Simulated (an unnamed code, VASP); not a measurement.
**YbOs: VASP beside the unnamed code**

Aim: how closely do two programs agree when they are given the same cell, functional and k mesh? The cell is invented: As first built, before any earlier steps moved the atoms (in the runner's words): it takes the YbPd structure with some of its atoms replaced by other elements, volume scaled by an estimate. It may not be a known or stable phase. The cell is taken from a series of VASP runs on this material, whose earlier steps may have relaxed, scaled or displaced it; both programs get it as it stands.

Method: plane waves, with VASP 6.6.1 beside it; relaxation of cell and atoms at PBE, in the unnamed code.

### 1. The starting structure

Symmetry: Pm-3m, No. 221, cubic system. The conventional cell has a = 3.356 Å, b = 3.356 Å, c = 3.356 Å, α = 90.00°, β = 90.00°, γ = 90.00°. Nearest to Os lie 8 Yb at 2.91 Å. Yb has 8 Os at 2.91 Å nearest. As first built, before any earlier steps moved the atoms (in the runner's words): sites of the YbPd structure (space group 221) filled with other elements, volume scaled by an estimate. Farther neighbours are not listed.

As a file:

```cif
data_structure
_symmetry_space_group_name_H-M 'Pm-3m'
_symmetry_Int_Tables_number 221
_cell_length_a 3.3561
_cell_length_b 3.3561
_cell_length_c 3.3561
_cell_angle_alpha 90.000
_cell_angle_beta 90.000
_cell_angle_gamma 90.000
_cell_volume 37.80
loop_
_atom_site_label
_atom_site_type_symbol
_atom_site_symmetry_multiplicity
_atom_site_Wyckoff_symbol
_atom_site_fract_x
_atom_site_fract_y
_atom_site_fract_z
_atom_site_occupancy
Os1 Os 1 a 0.00000 0.00000 0.00000 1
Yb1 Yb 1 b 0.50000 0.50000 0.50000 1
```

### 2. The unnamed code: relaxation of cell and atoms, PBE

The unnamed code runs on its default PAW (the set named soft_2) files.

The relaxed volume is the usual yardstick between codes: its relative difference is about their pressure difference at one cell divided by the bulk modulus.

Input file input.yaml:

```yaml
crystal:
  lattice:
    - [3.356072377, 0.0, 0.0]
    - [0.0, 3.356072377, 0.0]
    - [0.0, 0.0, 3.356072377]
  atoms:
    - { symbol: Os, position: [0.0, 0.0, 0.0], spin: 1.0 }
    - { symbol: Yb, position: [0.5, 0.5, 0.5], spin: 1.0 }
hamiltonian:
  xc: pbe
  pseudopotentials: { kind: paw }
magnetization:
  spin_polarized: true
kpoints:
  mp_grid: { grid: [7, 7, 7] }
scf:
  occupations: { method: methfessel_paxton, width: 0.2 }
relax:
  f_tol: 0.01
  max_steps: 60
  cell: { stress_tol: 0.05 }
output:
  forces: true
  stress: true
  write_density: true
  write_potential: true
  elf: true
  volumetric_format: npy
```

Started as:

```bash
$ dft run input.yaml --threads 4 --pin off --max-ram 9216MiB --backend cpu --events-out ev --progress --plain --runs-dir out
```

Numbers of over 12 decimals in the logs are rounded to 6 here.

Log:

```text
Warning: where an SCF of this run starts from atoms to list the orders of its open shells, Yb (site 1, from 0) starts with 0.44 μB on its 4f shell and 0.44 μB on its 5d shell, in the place of the 1.00 μB that the deck gives it: its open shells can hold no more by Hund's first rule. To start from spheres of the given moment, type scf.initial_density.shell_occupations: []
Engine: dft, aarch64-unknown-linux-gnu
Pseudopotentials: kind: paw
Pseudopotential: Os, paw, valence charge 16, recommended cutoff 420 eV (normal), Os.paw
Pseudopotential: Yb, paw, valence charge 24, recommended cutoff 420 eV (normal), Yb.paw
Functional definition: PBE
  parameter kappa = 0.804
  parameter beta = 0.066725
  exchange = pbe_x(kappa = kappa, mu = beta*pi^2/3)
  correlation = pbe_c(beta = beta)
Crystal: 2 atoms, lattice volume = 37.800 Å³
Basis set: ecut = 420 eV, 739 PW (Γ), exchange–correlation on 48×48×48 points (8 copies of the dense FFT grid, shifted against one another)
Bands: 26, of which v1, the nominal top of the filled ones, is band 20 counted from 1 (19 counted from 0)
Symmetry: 48 space group operations
Space group: Pm-3m (ITA 221), of the structure as read, at distance tolerance 3.4e-5 Å
Magnetic group: BNS 221.92 (UNI 1594), of the structure as read, at distance tolerance 3.4e-5 Å
k-points: 20 of 343
Non-local potential: Os, projectors of the file, l = 0: 3, l = 1: 2, l = 2: 2, l = 3: 1
Non-local potential: Yb, projectors of the file, l = 0: 3, l = 1: 2, l = 2: 2, l = 3: 3
PAW form: soft (Blöchl's): semilocal exchange-correlation on the pseudo side does not see the compensation charge
PAW one-centre angular grid: Os, 590 points (default); XC on 64 Gauss nodes
PAW one-centre angular grid: Yb, 590 points (default); XC on 64 Gauss nodes
Initial density: superposition of atomic densities (chi_scale 0.1, normalization cell)
Starting moments: Σ|m| = 2 μB on 2 of 2 sites
Initial wavefunctions: pseudopotential atomic-orbital guess
Functional: x = pbe(κ = 0.804, μ = 0.219515), c = pbe(β = 0.066725)
iter 1 solved again at ethr=2.46e-3 eV; its pass at ethr=3.10e-3 eV (dr2=9.83e-1 eV) is discarded
SCF iter   1: F=—  HF=-25178.490879 eV  |F-HF|=—  |Δ(HF+E_count)|=         —  Δρ=4.18e-2 (↑4.18e-2 ↓2.32e-2)  dr2=9.84e-1  dr2_m=6.32e-2  M=1.219 μB ∫|m|=1.219 μB  β_m=0.30  ethr=2.46e-3  ⟨swp⟩=1.1  Hψ=6009  notcnv=0
Mixer restart at iter 1: flushing history
preconditioner: auto → Kerker (q_TF=auto, 2.754 Å⁻¹)  [metal: Δε(μ)=0.055 eV  Ē_g=9.904 eV  σ=0.200 eV  W_gap=0.15  n_scr=18 (ndim 8)  ℏωp=33.1 eV  f_vac=0.000  D(μ)=4.09/eV (n_scr^D=56)]
spin=Collinear: Kerker preconditioning applied to the charge; magnetization (m = ρ↑ − ρ↓) channel mixes plain (no charge-response kernel on spin).
SCF iter   2: F=—  HF=-25178.446728 eV  |F-HF|=—  |Δ(HF+E_count)|=   4.42e-2  Δρ=2.38e-2 (↑2.38e-2 ↓1.24e-2)  dr2=2.29e-1  dr2_m=3.61e-2  M=1.153 μB ∫|m|=1.153 μB  β_m=0.36  ethr=2.46e-3  ⟨swp⟩=3.4  Hψ=2208  notcnv=0
SCF iter   3: F=—  HF=-25178.606776 eV  |F-HF|=—  |Δ(HF+E_count)|=         —  Δρ=2.98e-2 (↑2.98e-2 ↓1.93e-2)  dr2=2.36e-1  dr2_m=1.50e-1  M=0.583 μB ∫|m|=0.583 μB  β_m=0.36  ethr=5.72e-4  ⟨swp⟩=2.2  Hψ=1847  notcnv=0
Mixer restart at iter 3: flushing history
SCF iter   4: F=—  HF=-25178.730340 eV  |F-HF|=—  |Δ(HF+E_count)|=   1.24e-1  Δρ=2.00e-2 (↑2.00e-2 ↓1.66e-2)  dr2=1.37e-1  dr2_m=8.72e-2  M=0.475 μB ∫|m|=0.475 μB  β_m=0.68  ethr=5.72e-4  ⟨swp⟩=2.0  Hψ=1480  notcnv=0  defer=3
SCF iter   5: F=—  HF=-25178.900584 eV  |F-HF|=—  |Δ(HF+E_count)|=   1.70e-1  Δρ=1.35e-2 (↑1.35e-2 ↓1.01e-2)  dr2=2.28e-1  dr2_m=8.63e-3  M=0.266 μB ∫|m|=0.266 μB  β_m=0.57  ethr=3.43e-4  ⟨swp⟩=2.1  Hψ=1900  notcnv=0  defer=32
SCF iter   6: F=—  HF=-25178.835520 eV  |F-HF|=—  |Δ(HF+E_count)|=   6.51e-2  Δρ=5.04e-3 (↑3.32e-3 ↓5.04e-3)  dr2=1.84e-2  dr2_m=2.75e-3  M=0.124 μB ∫|m|=0.132 μB  β_m=0.70  ethr=3.43e-4  ⟨swp⟩=2.7  Hψ=2121  notcnv=0  defer=40
SCF iter   7: F=—  HF=-25178.831242 eV  |F-HF|=—  |Δ(HF+E_count)|=   4.28e-3  Δρ=4.68e-3 (↑1.97e-3 ↓4.68e-3)  dr2=6.21e-3  dr2_m=2.68e-3  M=0.059 μB ∫|m|=0.068 μB  β_m=0.85  ethr=4.60e-5  ⟨swp⟩=2.0  Hψ=1779  notcnv=0  defer=39
SCF iter   8: F=—  HF=-25178.846669 eV  |F-HF|=—  |Δ(HF+E_count)|=   1.54e-2  Δρ=4.51e-3 (↑1.24e-3 ↓4.51e-3)  dr2=1.05e-2  dr2_m=1.76e-3  M=0.027 μB ∫|m|=0.035 μB  β_m=0.93  ethr=1.55e-5  ⟨swp⟩=2.1  Hψ=1474  notcnv=0  defer=39
SCF iter   9: F=—  HF=-25178.848613 eV  |F-HF|=—  |Δ(HF+E_count)|=   1.94e-3  Δρ=1.09e-3 (↑1.09e-3 ↓8.98e-4)  dr2=2.40e-3  dr2_m=3.68e-5  M=-0.000 μB ∫|m|=0.005 μB  β_m=0.96  ethr=1.55e-5  ⟨swp⟩=2.2  Hψ=1886  notcnv=0  defer=38
SCF iter  10: F=—  HF=-25178.848748 eV  |F-HF|=—  |Δ(HF+E_count)|=   1.35e-4  Δρ=6.75e-4 (↑4.60e-4 ↓6.75e-4)  dr2=6.71e-4  dr2_m=2.57e-5  M=-0.009 μB ∫|m|=0.009 μB  β_m=0.98  ethr=5.99e-6  ⟨swp⟩=1.6  Hψ=1561  notcnv=0  defer=38
SCF iter  11: F=—  HF=-25178.848887 eV  |F-HF|=—  |Δ(HF+E_count)|=   1.39e-4  Δρ=2.66e-4 (↑9.51e-5 ↓2.66e-4)  dr2=1.46e-5  dr2_m=1.00e-5  M=-0.002 μB ∫|m|=0.002 μB  β_m=0.99  ethr=1.68e-6  ⟨swp⟩=2.1  Hψ=1673  notcnv=0  defer=38
[...]
SCF iter  23: F=—  HF=-25178.799636 eV  |F-HF|=—  |Δ(HF+E_count)|=   7.31e-9  S|Δr|=    0.00e0  Δρ=1.01e-5 (↑1.01e-5 ↓7.10e-6)  dr2=1.15e-7  dr2_m=9.42e-10  M=0.000 μB ∫|m|=0.000 μB  β_m=0.95  ethr=1.00e-12  ⟨swp⟩=2.5  Hψ=2074  notcnv=0  defer=40
iter 24 did not close the SCF: its close was put off for a magnetic moment that had not settled (scf_convergence_deferred on its scf_iter line)
SCF iter  24: F=-25178.799636 eV  HF=-25178.799636 eV  |F-HF|=6.37e-9  |Δ(HF+E_count)|=   5.18e-9  S|Δr|=    0.00e0  Δρ=1.43e-6 (↑7.58e-7 ↓1.43e-6)  dr2=1.64e-9  dr2_m=5.85e-11  M=0.000 μB ∫|m|=0.000 μB  β_m=0.82  ethr=1.00e-12  ⟨swp⟩=5.3  Hψ=6512  notcnv=0
SCF iter  25: F=-25178.799636 eV  HF=-25178.799636 eV  |F-HF|=7.31e-10  |Δ(HF+E_count)|=  6.26e-10  S|Δr|=    0.00e0  Δρ=5.88e-7 (↑5.88e-7 ↓3.69e-7)  dr2=2.93e-10  dr2_m=4.87e-12  M=0.000 μB ∫|m|=0.000 μB  ethr=1.00e-12  ⟨swp⟩=5.1  Hψ=6271  notcnv=0
WARN: the starting moments were not kept: the SCF closed with an absolute magnetisation of 6.5e-6 μB, where they sum to 2 μB in size (2 sites). That is at most 0.1 of that sum. Measured as dr2_m measures the in/out step, that magnetisation stands 4.9e-11 eV from none, at or under the dr2_threshold of 1.0e-7 eV: it is no larger than a step whose dr2_m would equal this threshold. The system may hold no moment; this SCF [...]
SCF 1 converged in 25 iterations: F = -25178.799636 eV  dr2 = 2.93e-10
  greatest PAW one-centre occupation: 1.000 electrons in one spin orbital (limit 2), on the Os atom at site 0 (counted from 0), in its partial waves of l = 0
relax step   1: F+E_penalty+E_count = -25178.79963581 eV  Δ(F+E_penalty+E_count) = +0.000e0 eV  max|allowed force component| = 4.891e-29 eV/Å  Δτ_max = 0.0000 Å  P = -0.401 GPa  Ω = 37.800 Å³  (25 SCF iters, dr2 threshold 1.00e-7 eV, accepted)
[...]
relax step   2: F+E_penalty+E_count = -25178.79941241 eV  Δ(F+E_penalty+E_count) = +2.234e-4 eV  max|allowed force component| = 5.259e-30 eV/Å  Δτ_max = 0.0000 Å  P = +0.694 GPa  Ω = 37.473 Å³  energy of the carried Pulay correction = +6.634e-5 eV  (12 SCF iters, dr2 threshold 2.00e-7 eV, rejected (line search))
[...]
relax step   3: F+E_penalty+E_count = -25178.79981273 eV  Δ(F+E_penalty+E_count) = -1.769e-4 eV  max|allowed force component| = 4.273e-30 eV/Å  Δτ_max = 0.0000 Å  P = -0.004 GPa  Ω = 37.680 Å³  energy of the carried Pulay correction = +2.437e-5 eV  (12 SCF iters, accepted)
[...]
relax step   4: F+E_penalty+E_count = -25178.79976888 eV  Δ(F+E_penalty+E_count) = +4.385e-5 eV  max|allowed force component| = 6.442e-30 eV/Å  Δτ_max = 0.0000 Å  P = -0.002 GPa  Ω = 37.680 Å³  stress off target by 1.60e-3 GPa  SCF on the basis re-selected at this cell (its energy is not comparable with the rows above)  (8 SCF iters)
basis re-selected at this cell: Δ(F+E_penalty+E_count) = +4.385e-5 eV, ΔP = +0.002 GPa vs the last step (what re-selecting the basis moved, of the pressure what is left beyond the Pulay correction that the steps carried, after the strain that the cell walked since its last selection, with what the two solves' SCF thresholds leave and, on support functions, any second-order correction that the steps lacked; it is no m [...]
SCF converged after 8 iterations
Stability not checked: this state was not tested for a lower state beside it, because cold or Methfessel-Paxton smearing, or corrected tetrahedra, fill the levels in a way that the test cannot read (fill_not_monotonic; see scf.lower_state_search)
Magnetization: 0.0000 μB (20.0000 up, 20.0000 down)
Absolute magnetization: 0.0000 μB (∫|ρ↑−ρ↓|, with the PAW one-centre terms)
Spin contamination: 0.0000 ħ² per cell (⟨S²⟩ above its minimum at these occupations)
Per-site moments (μB) at R_I (Å): [(4.0737767759080165e-7, 1.197634), (7.104811014375757e-7, 1.197634)]
Free energy (F): -25178.799769 eV
Harris-Foulkes:  -25178.799769 eV  (|F-HF|=1.09e-11)
Internal energy: -25178.823942 eV  (E = F + TS)
E sigma→0 (E₀):  -25178.805812 eV
Entropy (-TS):   0.024173 eV (12.087 meV/atom)
Fermi energy:    19.204959 eV
--- Per-component energies (eV) ---
  E_band       = 60.903601
  E_kinetic    = 935.219592
  E_local      = -6079.398422  (includes V_loc(G=0)·N_el)
  E_nonlocal   = 519.207764
  E_hartree    = 2625.073426
  E_xc         = -436.641453
  E_vxc        = -496.066145  (∫ρ·V_xc dr)
  E_paw        = -16349.930446  (= ΣΔE_a)
  E_vpaw       = -68.205988  (= ΣTr[D̂ρ^β])
  E_aug_tail   = -0.000077  (compensation charges beyond the density's cutoff)
  E_ewald      = -6392.354327
  E_smearing   = 0.024173  (= −TS)
  E_closure    = 0.000000  (closes the sum)
  Σ components = -25178.799769   (vs F -25178.799769, Δ=0.00e0)
--- Forces (eV/Å), atoms counted from 1 ---
  atom   1  Os    -0.00000000     0.00000000    -0.00000000
  atom   2  Yb     0.00000000     0.00000000     0.00000000
  max |Σ_I F_I| component: 1.24e-29 eV/Å
--- Stress (GPa, compression-positive) ---
       -0.001595       0.000000       0.000000
        0.000000      -0.001595      -0.000000
        0.000000      -0.000000      -0.001595
  P = ⅓ Tr σ = -0.0016 GPa (-0.016 kbar)
--- Band table (eV; the first three rows and the last of 40) ---
  k-point 0 ↑: bands = [... 16 lower, 18.6958, 18.6958, 18.7814, 18.7814, 18.7814, 23.8133, 23.8133, 28.0832, ... 2 higher]
  k-point 1 ↑: bands = [... 16 lower, 18.6717, 18.6720, 18.9720, 18.9720, 19.0824, 23.2974, 23.8342, 25.9004, ... 2 higher]
  k-point 2 ↑: bands = [... 16 lower, 18.7037, 18.7483, 19.1397, 19.1397, 19.4731, 22.1616, 22.7927, 24.1811, ... 2 higher]
  k-point 19 ↓: bands = [... 16 lower, 18.6914, 18.7153, 18.8857, 18.9441, 18.9441, 20.8873, 20.8873, 24.8129, ... 2 higher]
--- Relaxed structure (3 steps of the walk, 2 accepted, 1 SCFs on fresh bases) ---
  F+E_penalty+E_count = -25178.79976888 eV   max|allowed force component| = 6.442e-30 eV/Å   (the final SCF, on the basis selected at the relaxed cell)
  cell:  # Å, volume = 37.6798 Å³
    - [3.352506, 0.0, 0]
    - [0.0, 3.352506, 0.0]
    - [0, 0.0, 3.352506]
  atoms:
    - { symbol: Os, position: [0, 0, 0] }
    - { symbol: Yb, position: [0.5, 0.5, 0.5] }
```

The job ended after 6.7 s (4 threads of Arm Neoverse V1, shared host; peak memory 0.36 GiB).

(Continued in part 2 of 2.)

[Lines on the potential files, build, host, timing and source positions are cut from VASP's logs without a mark.]

[Logs are printed without paths, hosts, clocks, repeated set-up lines and the standing remarks that a program may print on its own settings, such as how far it seeks lower states.]

[Hosts, paths, dates, database ids (printed as entryN), source tags and the programs' standing remarks are cut or masked in the printed files.]
